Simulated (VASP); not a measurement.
Method: PBEsol GGA, VASP's PBE PAW potentials (set 64) (plane waves; VASP).

Input for VASP

KPOINTS:
```
Automatic mesh
0
Gamma
9 9 9
0 0 0
```

File POSCAR:
```
BaAl4
1
   -2.2816450000     2.2816450000     5.6775400000
    2.2816450000    -2.2816450000     5.6775400000
    2.2816450000     2.2816450000    -5.6775400000
Ba Al
1 4
Direct
  0.0000000000   0.0000000000   0.0000000000
  0.2500000000   0.7500000000   0.5000000000
  0.7500000000   0.2500000000   0.5000000000
  0.3800600000   0.3800600000   0.0000000000
  0.6199400000   0.6199400000   0.0000000000
```

### INCAR
```
ALGO  =  Normal
EDIFF  =  1E-6
ENCUT  =  300
GGA  =  PS
ISIF  =  2
ISMEAR  =  -1
LASPH  =  .True.
LCHARG  =  .False.
LMAXMIX  =  4
LREAL  =  .False.
LWAVE  =  .False.
NELM  =  100
PREC  =  Accurate
SIGMA  =  0.1
SYSTEM  =  BaAl4
```

POTCAR, in this order: Ba_sv Al (PBE.64 set). Program: vasp_std.

The resulting files:

OUTCAR:
```
 ion  position               nearest neighbor table
   1  0.000  0.000  0.000-   5 3.50   5 3.50   5 3.50   4 3.50   5 3.50   4 3.50   4 3.50   4 3.50
                             2 3.64   3 3.64   3 3.64   2 3.64   3 3.64   2 3.64   2 3.64   3 3.64
   2  0.250  0.750  0.500-   4 2.72   5 2.72   4 2.72   5 2.72   3 3.23   3 3.23   3 3.23   3 3.23
                             1 3.64   1 3.64   1 3.64   1 3.64
   3  0.750  0.250  0.500-   4 2.72   5 2.72   4 2.72   5 2.72   2 3.23   2 3.23   2 3.23   2 3.23
                             1 3.64   1 3.64   1 3.64   1 3.64
   4  0.380  0.380  0.000-   2 2.72   3 2.72   2 2.72   3 2.72   5 2.72   1 3.50   1 3.50   1 3.50
                             1 3.50
   5  0.620  0.620  0.000-   2 2.72   3 2.72   2 2.72   3 2.72   4 2.72   1 3.50   1 3.50   1 3.50
                             1 3.50
  LATTYP: Found a body centered tetragonal cell.
 ALAT       =     4.5632900000
 C/A-ratio  =     2.4883537974
 Subroutine PRICEL returns:
 Original cell was already a primitive cell.
 Subroutine GETGRP returns: Found 16 space group operations
The static configuration has the point symmetry D_4h.
The dynamic configuration has the point symmetry D_4h.
 Subroutine INISYM returns: Found 16 space group operations
 Subroutine IBZKPT returns following result:
 Found     75 irreducible k-points:

 Following reciprocal coordinates:
            Coordinates               Weight
...
```

### OSZICAR
```
       N       E                     dE             d eps       ncg     rms          rms(c)
DAV:   1     0.572355497657E+02    0.57236E+02   -0.62490E+03  2250   0.776E+02
DAV:   2    -0.156877610718E+02   -0.72923E+02   -0.71394E+02  3198   0.141E+02
DAV:   3    -0.197038582397E+02   -0.40161E+01   -0.39878E+01  3015   0.351E+01
DAV:   4    -0.197782662968E+02   -0.74408E-01   -0.74389E-01  3117   0.531E+00
DAV:   5    -0.197802894392E+02   -0.20231E-02   -0.20231E-02  3357   0.655E-01    0.522E+00
DAV:   6    -0.197094330473E+02    0.70856E-01   -0.54155E-02  2790   0.127E+00    0.305E+00
DAV:   7    -0.196706722890E+02    0.38761E-01   -0.50382E-02  3220   0.139E+00    0.269E-01
DAV:   8    -0.196696926601E+02    0.97963E-03   -0.51124E-03  2740   0.343E-01    0.196E-01
DAV:   9    -0.196696247664E+02    0.67894E-04   -0.44024E-04  2985   0.110E-01    0.581E-02
DAV:  10    -0.196696216067E+02    0.31598E-05   -0.48503E-05  2915   0.335E-02    0.129E-02
DAV:  11    -0.196696182180E+02    0.33886E-05   -0.22392E-05  2901   0.219E-02    0.118E-02
DAV:  12    -0.196696181931E+02    0.24939E-07   -0.98251E-07  1802   0.610E-03
   1 F= -.19669618E+02 E0= -.19645648E+02  d E =-.479397E-01
```

### OUTCAR
```
------------------------ aborting loop because EDIFF is reached ----------------------------------------
  FORCE on cell =-STRESS in cart. coord.  units (eV):
  Direction    XX          YY          ZZ          XY          YZ          ZX
  --------------------------------------------------------------------------------------
  Total       -0.8702573     -0.8702573     -1.1063560      0.0000000      0.0000000      0.0000000
  in kB      -11.7934785    -11.7934785    -14.9930210      0.0000000      0.0000000      0.0000000
  external PRESSURE =     -12.8599927 kB  Pullay stress =       0.0000000 kB
  volume of cell :      118.23
      direct lattice vectors                 reciprocal lattice vectors
    -2.281645000  2.281645000  5.677540000     0.000000000  0.219140138  0.088066310
     2.281645000 -2.281645000  5.677540000     0.219140138  0.000000000  0.088066310
     2.281645000  2.281645000 -5.677540000     0.219140138  0.219140138  0.000000000
  FREE ENERGIE OF THE ION-ELECTRON SYSTEM (eV)
  ---------------------------------------------------
  free  energy   TOTEN  =       -19.6696181931 eV

  energy  without entropy=      -19.6216784847  energy(sigma->0) =      -19.64564834
```
(Selected blocks of OUTCAR.)

At this cut-off the stress carries a Pulay error, which pulls relaxed volumes low.

The structure comes from a computed database's BaAl4 entry; how it stands against other phases isn't given here. The cell was not relaxed at this level.
